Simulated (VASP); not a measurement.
Computed with LDA (Ceperley-Alder, Perdew-Zunger), VASP's LDA PAW potentials (set 64) (plane waves; VASP).

The input files of a VASP run:

File KPOINTS:
```
Automatic mesh
0
Gamma
14 14 14
0 0 0
```

INCAR:
```
SYSTEM = Pd
PREC = Accurate
ENCUT = 400
EDIFF = 1E-6
NELM = 100
ALGO = Normal
LREAL = .FALSE.
LASPH = .TRUE.
ISMEAR = 1
SIGMA = 0.1
LMAXMIX = 4
ISPIN = 2
LORBIT = 10
LWAVE = .FALSE.
LCHARG = .FALSE.
IBRION = 2
ISIF = 3
NSW = 60
EDIFFG = -0.01
```

POSCAR:
```
Pd
1
    0.0000000000     1.9586500000     1.9586500000
    1.9586500000     0.0000000000     1.9586500000
    1.9586500000     1.9586500000     0.0000000000
Pd
1
Direct
  0.0000000000   0.0000000000   0.0000000000
```

POTCAR, in this order: Pd (LDA.64 set). Program: vasp_std. The INCAR's line for the spin-polarised start is left out here.

Output

OSZICAR:
```
       N       E                     dE             d eps       ncg     rms          rms(c)
DAV:   1     0.297370724173E+02    0.29737E+02   -0.42813E+03  3832   0.782E+02
DAV:   2    -0.647652172302E+01   -0.36214E+02   -0.35226E+02  4053   0.170E+02
DAV:   3    -0.679480470522E+01   -0.31828E+00   -0.31498E+00  4356   0.182E+01
DAV:   4    -0.679638162233E+01   -0.15769E-02   -0.15769E-02  4446   0.121E+00
DAV:   5    -0.679640064110E+01   -0.19019E-04   -0.19019E-04  4383   0.112E-01    0.778E+00
DAV:   6    -0.646857766860E+01    0.32782E+00   -0.16265E+00  3819   0.118E+01    0.364E+00
DAV:   7    -0.645739870063E+01    0.11179E-01   -0.46592E-03  4122   0.699E-01    0.201E+00
DAV:   8    -0.645257619494E+01    0.48225E-02   -0.20203E-03  4059   0.398E-01    0.432E-01
DAV:   9    -0.645268873450E+01   -0.11254E-03   -0.62611E-05  5169   0.809E-02    0.494E-02
DAV:  10    -0.645270073647E+01   -0.12002E-04   -0.23421E-06  3819   0.153E-02    0.294E-02
DAV:  11    -0.645270573155E+01   -0.49951E-05   -0.18066E-05  3860   0.329E-02    0.601E-03
DAV:  12    -0.645270579142E+01   -0.59876E-07   -0.50322E-07  1950   0.653E-03
   1 F= -.64527058E+01 E0= -.64527144E+01  d E =-.645271E+01  mag=     0.3592
       N       E                     dE             d eps       ncg     rms          rms(c)
DAV:   1    -0.933909447317E+01   -0.28864E+01   -0.59874E+01  3788   0.872E+01    0.160E+01
DAV:   2    -0.644007845427E+01    0.28990E+01   -0.11183E+01  3759   0.337E+01    0.221E+00
DAV:   3    -0.637025781481E+01    0.69821E-01   -0.33176E-01  5187   0.484E+00    0.140E+00
DAV:   4    -0.636989456742E+01    0.36325E-03   -0.90440E-03  4369   0.866E-01    0.830E-01
DAV:   5    -0.637180348422E+01   -0.19089E-02   -0.71733E-03  4625   0.628E-01    0.204E-01
DAV:   6    -0.637258997376E+01   -0.78649E-03   -0.82058E-04  4919   0.213E-01    0.620E-02
DAV:   7    -0.637263116985E+01   -0.41196E-04   -0.20132E-05  5376   0.452E-02    0.309E-02
DAV:   8    -0.637263619784E+01   -0.50280E-05   -0.36838E-06  4034   0.168E-02    0.191E-02
DAV:   9    -0.637264186754E+01   -0.56697E-05   -0.58019E-06  2827   0.203E-02    0.148E-02
DAV:  10    -0.637264599366E+01   -0.41261E-05   -0.80217E-06  3581   0.235E-02    0.593E-03
DAV:  11    -0.637264717204E+01   -0.11784E-05   -0.28970E-06  2081   0.138E-02    0.369E-03
DAV:  12    -0.637264738314E+01   -0.21109E-06   -0.14077E-06  1920   0.962E-03
   2 F= -.63726474E+01 E0= -.63723479E+01  d E =0.800584E-01  mag=     0.0003
       N       E                     dE             d eps       ncg     rms          rms(c)
DAV:   1    -0.776638858306E+01   -0.13937E+01   -0.25231E+01  3784   0.587E+01    0.751E+00
DAV:   2    -0.649470931594E+01    0.12717E+01   -0.63211E+00  3768   0.227E+01    0.322E+00
DAV:   3    -0.648494489910E+01    0.97644E-02   -0.32524E-02  4258   0.143E+00    0.192E+00
DAV:   4    -0.648436505955E+01    0.57984E-03   -0.12769E-02  4207   0.100E+00    0.213E-01
DAV:   5    -0.648465684128E+01   -0.29178E-03   -0.36635E-04  5080   0.105E-01    0.474E-02
DAV:   6    -0.648467150371E+01   -0.14662E-04   -0.10646E-05  4317   0.320E-02    0.437E-03
DAV:   7    -0.648467159003E+01   -0.86322E-07   -0.76352E-07  2299   0.856E-03
   3 F= -.64846716E+01 E0= -.64840747E+01  d E =-.319658E-01  mag=     0.0006
       N       E                     dE             d eps       ncg     rms          rms(c)
DAV:   1    -0.648529047700E+01   -0.61897E-03   -0.10160E-02  3792   0.115E+00    0.167E-01
DAV:   2    -0.648472695497E+01    0.56352E-03   -0.29624E-03  3772   0.510E-01    0.436E-02
DAV:   3    -0.648472669943E+01    0.25554E-06   -0.64733E-06  4072   0.307E-02
   4 F= -.64847267E+01 E0= -.64841315E+01  d E =-.320209E-01  mag=     0.0010
```

### OUTCAR
```
------------------------ aborting loop because EDIFF is reached ----------------------------------------
  FORCE on cell =-STRESS in cart. coord.  units (eV):
  Direction    XX          YY          ZZ          XY          YZ          ZX
  --------------------------------------------------------------------------------------
  Total       -0.0045728     -0.0045728     -0.0045728     -0.0000000      0.0000000      0.0000000
  in kB       -0.5173813     -0.5173813     -0.5173813     -0.0000000      0.0000000      0.0000000
  external PRESSURE =      -0.5173813 kB  Pullay stress =       0.0000000 kB
  volume of cell :       14.16
      direct lattice vectors                 reciprocal lattice vectors
     0.000000000  1.920212320  1.920212320    -0.260387872  0.260387872  0.260387872
     1.920212320  0.000000000  1.920212320     0.260387872 -0.260387872  0.260387872
     1.920212320  1.920212320 -0.000000000     0.260387872  0.260387872 -0.260387872
 POSITION                                       TOTAL-FORCE (eV/Angst)
 -----------------------------------------------------------------------------------
      0.00000      0.00000      0.00000         0.000000     -0.000000      0.000000
 -----------------------------------------------------------------------------------
    total drift:                                0.000000     -0.000000     -0.000000
  FREE ENERGIE OF THE ION-ELECTRON SYSTEM (eV)
  ---------------------------------------------------
  free  energy   TOTEN  =        -6.4847266994 eV

  energy  without entropy=       -6.4829409639  energy(sigma->0) =       -6.48413145

 total charge

# of ion       s       p       d       tot
------------------------------------------
    1        0.514   0.529   8.485   9.528

 magnetization (x)

# of ion       s       p       d       tot
------------------------------------------
    1        0.000   0.000   0.001   0.001

 reached required accuracy - stopping structural energy minimisation
```
(Selected blocks of OUTCAR.)

**CONTCAR**
```
Pd
   1.00000000000000
     0.0000000000000000    1.9202123202026429    1.9202123202026429
     1.9202123202026429    0.0000000000000000    1.9202123202026429
     1.9202123202026429    1.9202123202026429   -0.0000000000000000
  Pd
     1
Direct
     0.0000000000000000    0.0000000000000000    0.0000000000000000
```

Energy and stress use the plane-wave basis of the starting cell. The run has a spin-polarised start.

The structure comes from a computed database's Pd entry (Fm-3m); how it stands against other phases isn't given here. This run relaxes it. Symmetry was kept, so distortions that lower it aren't found.
